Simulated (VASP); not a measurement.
Input of a VASP 6.6.1 run:

INCAR

```
SYSTEM = NiIrO2
ALGO = Fast
EDIFF = 1E-6
ENCUT = 520
GGA = PE
ISIF = 2
ISMEAR = -1
LASPH = .TRUE.
LCHARG = .FALSE.
LDAU = .TRUE.
LDAUJ = 0 0 0
LDAUL = 2 -1 -1
LDAUPRINT = 1
LDAUTYPE = 2
LDAUU = 1.32 0 0
LMAXMIX = 4
LREAL = .FALSE.
LWAVE = .FALSE.
NBANDS = 24
NELM = 150
PREC = Accurate
SIGMA = 0.1
```

KPOINTS

```
k-points
0
G
  5 5 5
  0 0 0
```

File POSCAR:

```
NiIrO2
1.0
    3.5589930000      0.0240870000      0.0060970000
    0.0240870000      3.5273010000     -0.0315270000
    0.0060970000     -0.0315270000      3.5651980000
Ni Ir O
1 1 2
Direct
    0.5168030000      0.4975010000      0.5177930000
    0.9933620000      0.9890010000      0.0178270000
    0.9925490000      0.4993870000      0.0104570000
    0.0074750000      0.9894920000      0.5176300000
```

Potentials or basis: VASP PAW PBE potentials, release 64 (Ni, Ir, O).

Command:

```console
$ cat potpaw_PBE.64/Ni/POTCAR potpaw_PBE.64/Ir/POTCAR potpaw_PBE.64/O/POTCAR > POTCAR
$ mpirun -np 1 vasp_std > vasp.out
```

(1) What does it give for the pressure?

(2) Estimate the largest force.

(3) Predict the band gap on the k mesh.

## Answers

(1) 50.2 GPa.

(2) 3.071 eV/Å.

(3) none (metal or under the smearing width).

Caveat: the pressure on the cell as given is tens of GPa; an odd number of electrons without spin polarisation forces a metal; a magnetic or distorted state may lie lower; the run has no spin polarisation; U without spin polarisation on a metal has little footing.

Cost: the PBE+U single point behind this (4 atoms in its input) took 82 s on one MPI rank of Intel Xeon Platinum 8488C (Sapphire Rapids). The host was shared with other jobs, which can slow a run.
